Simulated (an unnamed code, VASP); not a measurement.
# Ta4F: VASP beside the unnamed code

Aim: how closely do two programs agree when they are given the same cell, functional and k mesh? The cell is taken from a series of runs on this material, whose earlier steps may have relaxed, scaled, displaced or heated it; both programs get it as it stands.

Program: the unnamed code. Level of theory: plane waves, with VASP 6.6.1 beside it; single point at PBE. Results are calculated unless marked as measured.

**1. The structure**

The cell holds 5 atoms: 4 Ta and 1 F. Cell: a = 3.320 Å, b = 2.875 Å, c = 23.271 Å, α = 90.0°, β = 90.0°, γ = 54.7°. It derives from Ta. Vacuum lies along c.

**2. The unnamed code: relaxation, PBE**

The unnamed code runs on its PAW soft_1 files.

This run makes the geometry at which the two programs are then compared.

Contents of input.yaml:

```yaml
crystal:
  lattice:
    - [3.3199269426, 0.0, 0.0]
    - [1.6599634713, 2.3475393981, 0.0]
    - [0.0, 0.0, 23.2713839689]
  atoms:
    - { symbol: Ta, position: [0.5, 0.0, 0.323251] }
    - { symbol: Ta, position: [0.0, 0.0, 0.424128] }
    - { symbol: Ta, position: [0.5, 0.0, 0.525004] }
    - { symbol: Ta, position: [0.0, 0.0, 0.625881] }
    - { symbol: F, position: [0.375, 0.25, 0.676749] }
  periodic: [true, true, false]
kpoints:
  mp_grid: { grid: [12, 12, 1] }
hamiltonian:
  xc: pbe
  pseudopotentials: { kind: paw, paw: { folder: soft_1 } }
scf:
  occupations: { method: methfessel_paxton, width: 0.15 }
output:
  forces: true
  eigenvalues: true
relax:
  adjacent_minimum: "off"
  f_tol: 0.003
  max_steps: 120
  constraints: [{ sites: [0, 1] }]
```

The run is started by

```console
dft run input.yaml --threads 8 --pin off --max-ram 20480MiB --backend cpu --events-out ev --progress --plain --runs-dir out
```

Numbers of over 12 decimals in the logs are rounded to 6 here.

Output:

```text
Warning: crystal.periodic: the lattice vector that does not repeat stood 0.000° off the slab's normal, 23.271 Å along it as the deck builds it. The run solves the slab on a vector along the normal, 40.253 Å long, with every atom where it was (on the deck's vector they left 15.04 Å outside them, and the widest stretch free of ions among them is 2.35 Å). A fractional position that the run reports is one of the run's ce [...]
The last accepted step is kept in <dir> (removed where the run ends without a failure and the disk answers)
crystal.periodic: the lattice vector that does not repeat stood 0.000° off the slab's normal, 23.271 Å along it as the deck builds it. The run solves the slab on a vector along the normal, 40.253 Å long, with every atom where it was (on the deck's vector they left 15.04 Å outside them, and the widest stretch free of ions among them is 2.35 Å). A fractional position that the run reports is one of the run's cell, which [...]
Engine: dft, aarch64-unknown-linux-gnu
Pseudopotentials: kind: paw
Pseudopotential: Ta, paw, valence charge 13, recommended cutoff 420 eV (normal), soft_1/Ta.paw
Pseudopotential: F, paw, valence charge 7, recommended cutoff 420 eV (normal), soft_1/F.paw
Functional definition: PBE
  parameter kappa = 0.804
  parameter beta = 0.066725
  exchange = pbe_x(kappa = kappa, mu = beta*pi^2/3)
  correlation = pbe_c(beta = beta)
Crystal: 5 atoms, lattice volume = 313.716 Å³
Basis set: ecut = 420 eV, 6125 PW (Γ), exchange–correlation on 48×40×540 points (8 copies of the dense FFT grid, shifted against one another)
Bands: 36, of which v1, the nominal top of the filled ones, is band 30 counted from 1 (29 counted from 0)
Symmetry: 2 space group operations
Space group: Cm (ITA 8), of the structure as read, at distance tolerance 6.8e-5 Å
k-points: 43 of 144 (time reversal used)
Non-local potential: Ta, projectors of the file, l = 0: 3, l = 1: 2, l = 2: 2, l = 3: 1
Non-local potential: F, projectors of the file, l = 0: 2, l = 1: 2, l = 2: 1
PAW form: soft (Blöchl's): semilocal exchange-correlation on the pseudo side does not see the compensation charge
PAW one-centre angular grid: Ta, 590 points (default); XC on 64 Gauss nodes
PAW one-centre angular grid: F, 110 points (default); XC on 64 Gauss nodes
Initial density: superposition of atomic densities (neutral atoms: chi_scale 0, normalization atom)
Initial wavefunctions: pseudopotential atomic-orbital guess
Functional: x = pbe(κ = 0.804, μ = 0.219515), c = pbe(β = 0.066725)
SCF iter   1: F=—  HF=-40543.414042 eV  |F-HF|=—  |Δ(HF+E_count)|=         —  Δρ=3.67e-2  dr2=4.21e1  ethr=3.10e-3  ⟨swp⟩=11.6  Hψ=10876  notcnv=0
[...]
SCF iter   1: F=—  HF=-40540.761140 eV  |F-HF|=—  |Δ(HF+E_count)|=         —  Δρ=5.23e-4  dr2=1.12e-3  ethr=1.14e-5  ⟨swp⟩=2.8  Hψ=3017  notcnv=0  defer=4
preconditioner: auto → LDOS  [metal: Δε(μ)=0.002 eV  Ē_g=5.373 eV  σ=0.150 eV  W_gap=0.01  n_scr=26 (ndim 8)  ℏωp=10.5 eV  f_vac=0.702  D(μ)=5.18/eV (n_scr^D=22)  β→1.0]
SCF iter   2: F=—  HF=-40540.760979 eV  |F-HF|=—  |Δ(HF+E_count)|=   1.62e-4  S|Δr|=    0.00e0  Δρ=1.64e-4  dr2=8.37e-5  ethr=1.89e-6  ⟨swp⟩=3.4  Hψ=3489  notcnv=0  defer=4
SCF iter   3: F=—  HF=-40540.760806 eV  |F-HF|=—  |Δ(HF+E_count)|=   1.72e-4  S|Δr|=    0.00e0  Δρ=4.99e-5  dr2=8.90e-6  ethr=1.42e-7  ⟨swp⟩=3.9  Hψ=3450  notcnv=0  defer=4
iter 4 did not close the SCF: its close was put off until two iterations running show no level that it waits for move by more than its bar (scf_convergence_deferred on its scf_iter line)
SCF iter   4: F=-40540.760804 eV  HF=-40540.760804 eV  |F-HF|=1.26e-7  |Δ(HF+E_count)|=   1.87e-6  S|Δr|=    0.00e0  Δρ=1.31e-5  dr2=5.46e-7  ethr=9.86e-10  ⟨swp⟩=15.9  Hψ=11903  notcnv=0
SCF iter   5: F=-40540.760805 eV  HF=-40540.760805 eV  |F-HF|=1.57e-7  |Δ(HF+E_count)|=   2.75e-7  S|Δr|=    0.00e0  Δρ=4.62e-6  dr2=7.53e-8  ethr=9.26e-10  ⟨swp⟩=4.6  Hψ=6904  notcnv=0
SCF 5 converged in 5 iterations: F = -40540.760805 eV  dr2 = 7.53e-8
relax step   5: F+E_penalty+E_count = -40540.76080476 eV  Δ(F+E_penalty+E_count) = -3.881e-4 eV  max|allowed force component| = 3.601e-3 eV/Å  Δτ_max = 0.0108 Å  (5 SCF iters, dr2 threshold 5.82e-7 eV, accepted)
[...]
relax step   6: F+E_penalty+E_count = -40540.76080481 eV  Δ(F+E_penalty+E_count) = -4.844e-8 eV  max|allowed force component| = 3.617e-3 eV/Å  Δτ_max = 0.0000 Å  (3 SCF iters, accepted)
[...]
relax step   7: F+E_penalty+E_count = -40540.76068765 eV  Δ(F+E_penalty+E_count) = +1.172e-4 eV  max|allowed force component| = 1.082e-2 eV/Å  Δτ_max = 0.0332 Å  (6 SCF iters, rejected (line search))
[...]
relax step   8: F+E_penalty+E_count = -40540.76085911 eV  Δ(F+E_penalty+E_count) = -5.430e-5 eV  max|allowed force component| = 1.939e-3 eV/Å  Δτ_max = 0.0138 Å  (6 SCF iters, accepted)
SCF converged after 6 iterations
Stability not checked: this state was not tested for a lower state beside it, because cold or Methfessel-Paxton smearing, or corrected tetrahedra, fill the levels in a way that the test cannot read (fill_not_monotonic; see scf.lower_state_search)
Free energy (F): -40540.760859 eV
Harris-Foulkes:  -40540.760859 eV  (|F-HF|=1.47e-8)
Internal energy: -40540.756898 eV  (E = F + TS)
E sigma→0 (E₀):  -40540.759869 eV
Entropy (-TS):   -0.003961 eV (-0.792 meV/atom)
Fermi energy:    -4.714337 eV
Step filling:    the computed levels leave a gap of 0.0041 eV = 0.0 smearing widths at the electron count; against every level under it full and every level over it empty, smearing changes F+E_penalty+E_count by -1.632 meV and its σ→0 estimate by -0.642 meV
--- Per-component energies (eV) ---
  E_band       = -1765.274386
  E_kinetic    = 1765.809282
  E_local      = -272429.963941  (includes V_loc(G=0)·N_el)
  E_nonlocal   = 42.840851
  E_hartree    = 135184.774722
  E_xc         = -1358.935217
  E_vxc        = -1029.233537  (∫ρ·V_xc dr)
  E_paw        = -33422.878473  (= ΣΔE_a)
  E_vpaw       = -484.273143  (= ΣTr[D̂ρ^β])
  E_aug_tail   = 0.001078  (compensation charges beyond the density's cutoff)
  E_ewald      = 129677.594801
  E_smearing   = -0.003961  (= −TS)
  E_closure    = 0.000000  (closes the sum)
  Σ components = -40540.760859   (vs F -40540.760859, Δ=0.00e0)
--- Forces (eV/Å), atoms counted from 1 ---
  atom   1  Ta    -0.00000000    -0.01635618     0.39628736
  atom   2  Ta     0.00000000     0.01670616    -0.39665975
  atom   3  Ta    -0.00000000     0.00098392     0.00017153
  atom   4  Ta     0.00000000    -0.00120458     0.00193898
  atom   5  F     -0.00000000    -0.00017135    -0.00173062
  max |Σ_I F_I| component: 4.20e-5 eV/Å
--- Band table (eV; the first three rows and the last of 43) ---
  k-point 0: bands = [... 26 lower, -5.0939, -5.0639, -4.6829, -4.2851, -4.1271, -3.9644, -3.6885, -2.4988, ... 2 higher]
  k-point 1: bands = [... 26 lower, -5.0657, -4.8422, -4.6319, -4.3646, -4.1491, -4.0174, -3.7982, -2.7549, ... 2 higher]
  k-point 2: bands = [... 26 lower, -5.1176, -4.7909, -4.4977, -4.4566, -4.2911, -3.8297, -3.7337, -3.2891, ... 2 higher]
  k-point 42: bands = [... 26 lower, -5.9123, -5.5454, -5.4807, -4.7177, -4.4126, -3.9957, -2.7787, -2.1138, ... 2 higher]
--- Relaxed structure (8 steps of the walk, 7 accepted, 0 SCFs on fresh bases) ---
  F+E_penalty+E_count = -40540.76085911 eV   max|allowed force component| = 1.939e-3 eV/Å
  cell:  # Å, volume = 313.7164 Å³
    - [3.3199269426, 0.0, 0.0]
    - [1.6599634713, 2.3475393981, 0.0]
    - [0.0, 0.0, 40.252775]
  atoms:
    - { symbol: Ta, position: [0.5, 0.0, 0.186881] }
    - { symbol: Ta, position: [0.0, 0.0, 0.245202] }
    - { symbol: Ta, position: [0.496900, 0.0062008, 0.302765] }
    - { symbol: Ta, position: [0.00523289, -0.010466, 0.359926] }
    - { symbol: F, position: [0.353905, 0.292190, 0.395469] }
```

Elapsed: 98 s, on 8 threads of Arm Neoverse N1, shared host; peak memory 1 GiB.

**3. VASP: single point, PBE**

The same cell, functional, mesh and smearing now go to VASP, with its own data sets and cutoff.

Lines of VASP's logs that name or quote its potential files are left out.

Contents of INCAR:

```
SYSTEM = Ta4F
PREC = Accurate
ENCUT = 520
EDIFF = 1E-06
NELM = 120
ISMEAR = 1
SIGMA = 0.15
LREAL = .FALSE.
ALGO = Normal
GGA = PE
NBANDS = 31
LASPH = .TRUE.
LORBIT = 11
LWAVE = .FALSE.
LCHARG = .FALSE.
ISIF = 2
LDIPOL = .TRUE.
IDIPOL = 3
DIPOL = 0.5 0.5 0.519
LVHAR = .TRUE.
GGA_COMPAT = .FALSE.
NELMDL = -8
KPAR = 2
```

Contents of POSCAR:

```
Ta4F
1.0
    3.3199269426      0.0000000000      0.0000000000
    1.6599634713      2.3475393981      0.0000000000
    0.0000000000      0.0000000000     23.2713839689
Ta F
4 1
Direct
    0.4999998580      0.0000000000      0.3232509940
    0.9999998580      0.0000000000      0.4241280198
    0.4999998580      0.0000000000      0.5250040142
    0.9999998580      0.0000000000      0.6258809970
    0.3749998260      0.2500000641      0.6767490073
```

Contents of KPOINTS:

```
Automatic mesh
0
Gamma
12 12 1
0 0 0
```

PAW data sets: Ta_pv and F (PBE family, release 64).

The run is started by

```console
mpirun -np 2 vasp_std
```

Output:

```text
[banner, memory and clock lines left out]
running    2 mpi-ranks, on    1 nodes
 distrk:  each k-point on    1 cores,    2 groups
 distr:  one band on    1 cores,    1 groups

 POSCAR found type information on POSCAR TaF
 POSCAR found :  2 types and       5 ions
 LDA part: xc-table for (Slater+PW92), standard interpolation
 POSCAR, INCAR and KPOINTS ok, starting setup
 FFT: planning ... GRIDC
 FFT: planning ... GRID_SOFT
 FFT: planning ... GRID
 WAVECAR not read
 entering main loop
       N       E                     dE             d eps       ncg     rms          rms(c)
DAV:   1     0.453592678633E+03    0.45359E+03   -0.28993E+04  3258   0.148E+03
DAV:   2    -0.294771045702E+02   -0.48307E+03   -0.47356E+03  3158   0.407E+02
DAV:   3    -0.543353015469E+02   -0.24858E+02   -0.24129E+02  3299   0.832E+01
DAV:   4    -0.552445389458E+02   -0.90924E+00   -0.89891E+00  3588   0.148E+01
DAV:   5    -0.552655201144E+02   -0.20981E-01   -0.20942E-01  3395   0.218E+00
DAV:   6    -0.552664442730E+02   -0.92416E-03   -0.92378E-03  3652   0.410E-01
DAV:   7    -0.552664724831E+02   -0.28210E-04   -0.28207E-04  3434   0.704E-02
DAV:   8    -0.552664737013E+02   -0.12182E-05   -0.12180E-05  3316   0.134E-02    0.279E+01
DAV:   9    -0.580756833495E+02   -0.28092E+01   -0.62542E+01  3599   0.442E+01    0.154E+01
DAV:  10    -0.945497718017E+02   -0.36474E+02   -0.50579E+02  3797   0.516E+01    0.224E+01
DAV:  11    -0.596869484174E+02    0.34863E+02   -0.41810E+02  3957   0.438E+01    0.159E+01
DAV:  12    -0.515862548277E+02    0.81007E+01   -0.74901E+01  3710   0.272E+01    0.656E+00
DAV:  13    -0.509998041569E+02    0.58645E+00   -0.97643E+00  3548   0.146E+01    0.274E+00
DAV:  14    -0.509819662105E+02    0.17838E-01   -0.82708E-01  3491   0.448E+00    0.182E+00
[...]
DAV:  24    -0.508938908681E+02   -0.30934E-04   -0.32393E-05  3216   0.305E-02    0.130E-02
DAV:  25    -0.508939083980E+02   -0.17530E-04   -0.12695E-05  2864   0.158E-02    0.874E-03
DAV:  26    -0.508939293533E+02   -0.20955E-04   -0.41030E-06  2645   0.113E-02    0.787E-03
DAV:  27    -0.508939747351E+02   -0.45382E-04   -0.78767E-06  2793   0.101E-02    0.471E-03
DAV:  28    -0.508939976865E+02   -0.22951E-04   -0.77990E-06  2538   0.112E-02    0.203E-03
DAV:  29    -0.508940060930E+02   -0.84065E-05   -0.16766E-06  2299   0.612E-03    0.970E-04
DAV:  30    -0.508940100596E+02   -0.39666E-05   -0.73470E-07  2211   0.295E-03    0.451E-04
DAV:  31    -0.508940103236E+02   -0.26401E-06   -0.11531E-07  2012   0.151E-03
   1 F= -.50894010E+02 E0= -.50892391E+02  d E =-.485901E-02
```

OUTCAR, selected parts (step 3):

```text
ion  position               nearest neighbor table
   1  0.500  0.000  0.323-   2 2.88   2 2.88   2 3.32   2 3.32
   2  1.000  0.000  0.424-   3 2.88   3 2.88   1 2.88   1 2.88   3 3.32   3 3.32   1 3.32   1 3.32

  LATTYP: Found a base centered orthorhombic cell.
 ALAT       =     3.3199269426
 B/A-ratio  =     1.4142114804
 C/A-ratio  =     7.0096072508

 Subroutine GETGRP returns: Found  2 space group operations
 (whereof  2 operations were pure point group operations)

The static configuration has the point symmetry C_1h.

 Found     43 irreducible k-points:

   k-points           NKPTS =     43   k-points in BZ     NKDIM =     43   number of bands    NBANDS=     31

   dimension x,y,z NGX =    28 NGY =   24 NGZ =  180
   dimension x,y,z NGXF=    56 NGYF=   48 NGZF=  360

   ENCUT  =  520.0 eV  38.22 Ry    6.18 a.u.   6.17  5.35 43.27*2*pi/ulx,y,z

   NELECT =      51.0000    total number of electrons

 k-points in reciprocal lattice and weights: Automatic mesh
   0.00000000  0.00000000  0.00000000       0.007
   0.08333333  0.00000000  0.00000000       0.028
   0.16666667  0.00000000  0.00000000       0.028
   0.25000000  0.00000000  0.00000000       0.028
   0.33333333  0.00000000  0.00000000       0.028
   0.41666667  0.00000000  0.00000000       0.028
   0.50000000  0.00000000  0.00000000       0.014
   0.00000000  0.08333333  0.00000000       0.014
   0.16666667  0.08333333  0.00000000       0.014
[...]
-0.08333333  0.41666667  0.00000000       0.028
   0.00000000  0.50000000  0.00000000       0.007

 dipolmoment           0.000000      0.000000     -0.078194 electrons x Angstroem

 average (electrostatic) potential at core
       1 -41.9916       2 -41.5353       3 -41.5179       4 -42.6091       5 -82.8707

 E-fermi :   0.4856

 k-point     1 :       0.0000    0.0000    0.0000
  band No.  band energies     occupation
    ...
     21      -0.9790      2.00000
     22      -0.6474      2.00000
     23       0.0676      2.00059
     24       0.1190      2.00296
     25       0.5043      0.79014
     26       0.8482     -0.00332
     27       1.0303     -0.00000
     28       1.1604     -0.00000
     29       1.6788     -0.00000
     30       2.4548     -0.00000
    ...

 k-point     2 :       0.0833    0.0000    0.0000
  band No.  band energies     occupation
    ...
     21      -0.9550      2.00000
     22      -0.6288      2.00000
     23       0.0372      2.00020
     24       0.0698      2.00063
     25       0.3979      1.82616
     26       0.7928     -0.01365
     27       0.9263     -0.00026
     28       1.1280     -0.00000
     29       1.7526     -0.00000
     30       2.3101     -0.00000
    ...

 k-point     3 :       0.1667    0.0000    0.0000
  band No.  band energies     occupation
    ...
     23      -0.2249      2.00000
     24      -0.0439      2.00001
     25       0.2331      2.03858
     26       0.4494      1.39566
     27       0.5097      0.73229
     28       1.6056     -0.00000
     29       1.8625     -0.00000
     30       2.3239     -0.00000
     31       3.2532     -0.00000

  Total       -1.2712879      0.5037811      1.6303057      0.0000000      0.5197730      0.0000000
  in kB      -11.2302870      4.4502952     14.4017739      0.0000000      4.5915639      0.0000000
  external PRESSURE =       2.5405940 kB  Pullay stress =       0.0000000 kB

  energy-cutoff  :      520.00
  volume of cell :      181.37
      direct lattice vectors                 reciprocal lattice vectors
     3.319926943  0.000000000  0.000000000     0.301211448 -0.212988971  0.000000000
     1.659963471  2.347539398  0.000000000     0.000000000  0.425977941  0.000000000
     0.000000000  0.000000000 23.271383969     0.000000000  0.000000000  0.042971230

 POSITION                                       TOTAL-FORCE (eV/Angst)
 -----------------------------------------------------------------------------------
      1.65996      0.00000      7.52250        -0.000000     -0.025119      0.440635
      3.31993      0.00000      9.87005         0.000000     -0.024172     -0.273030
      1.65996      0.00000     12.21757         0.000000      0.061666      0.140989
      3.31993      0.00000     14.56512         0.000000     -0.328089     -3.563623
      1.65996      0.58689     15.74889         0.000000      0.315714      3.255029
 -----------------------------------------------------------------------------------
    total drift:                                0.001294     -0.000073      0.000280

  FREE ENERGIE OF THE ION-ELECTRON SYSTEM (eV)
  ---------------------------------------------------
  free  energy   TOTEN  =       -50.8940103236 eV

  energy  without entropy=      -50.8891513145  energy(sigma->0) =      -50.89239065

 vacuum level on the upper side and lower side of the slab         3.470         5.285

 total charge
# of ion       s       p       d       tot
------------------------------------------
    1        0.372   6.084   2.354   8.811
    2        0.367   6.173   2.347   8.888
    3        0.362   6.185   2.331   8.878
    4        0.321   6.168   2.430   8.919
    5        1.744   4.386   0.000   6.130
--------------------------------------------------
tot          3.167  28.996   9.462  41.625

[... 3 further parts left out ...]
```

The run ends at a pressure of 0.25 GPa, with forces up to 3.6 eV/Å.

**4. Differences**

Known differences besides the potentials themselves: the unnamed code cuts the interaction across the vacuum, VASP repeats the sheet with a dipole correction; the data sets differ in valence electrons: 59 a cell in the unnamed code, 51 in VASP; the data sets hold 59 valence electrons in the unnamed code (PAW soft_1 files) and 51 in VASP; the cutoff is 420 eV in the unnamed code and 520 eV in VASP. Total energies have different zeros and are not compared.

Forces (eV/Å; atoms numbered as in POSCAR):

| atom | unnamed code x, y, z | VASP x, y, z |
| --- | --- | --- |
| Ta1 | 0.000, -0.025, 0.442 | 0.000, -0.025, 0.441 |
| Ta2 | 0.000, -0.024, -0.268 | 0.000, -0.024, -0.273 |
| Ta3 | 0.000, 0.061, 0.140 | 0.000, 0.062, 0.141 |
| Ta4 | 0.000, -0.344, -3.509 | 0.000, -0.328, -3.564 |
| F5 | 0.000, 0.333, 3.196 | 0.000, 0.316, 3.255 |

The forces differ by 22 meV/Å r.m.s., which is 1.7 % of the r.m.s. force of 1.26 eV/Å (both taken over all components).

**5. Summary of results**

```
r.m.s. force difference (single point, PBE) : 1.7 % of the r.m.s. force
```

What this shows: The r.m.s. force difference is 1.7 % of the r.m.s. force (single point, PBE), within the 3 % picked in this series as the mark of a large difference. 1 further run of this series is not shown here. Such differences can come from data sets, numerical settings and the points named under the comparisons, not from the functional's error against experiment.

[Lines on the potential files, build, host, timing and source positions are cut from VASP's logs without a mark.]

[Logs are printed without paths, hosts, clocks, repeated set-up lines and the standing remarks that a program may print on its own settings, such as how far it seeks lower states.]

[Hosts, paths, dates, database ids (printed as entryN), source tags and the programs' standing remarks are cut or masked in the printed files.]
